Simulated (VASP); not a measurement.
Data:

```
CELL_PARAMETERS angstrom
      0.00000     2.95398     2.95398
      2.95398     0.00000     2.95398
      2.95398     2.95398     0.00000
ATOMIC_POSITIONS crystal
  Eu 0.00000 0.00000 0.00000
  S  0.50000 0.50000 0.50000
```

All values below come from optB88-vdW, VASP's PBE PAW potentials (set 64) (plane waves; VASP). Numerical set-up: 520 eV cut-off, 8×8×8 Γ-centred mesh, Gaussian smearing of 0.050 eV, potentials Eu_2 S.

The 4f electrons are frozen in the core of the lanthanide potential, so 4f levels, which can set the real gap, and their magnetism are missing.

Problem. Give the stress tensor in GPa (positive for a compressed cell).

Solution. 
```
-1.73   0.00   0.00
 0.00  -1.73   0.00
 0.00   0.00  -1.73
```
The pressure is its mean diagonal, -1.73 GPa.

The compound is EuS in the rock salt structure. This cell is one point of a volume scan, at 1.03 of the reference volume.
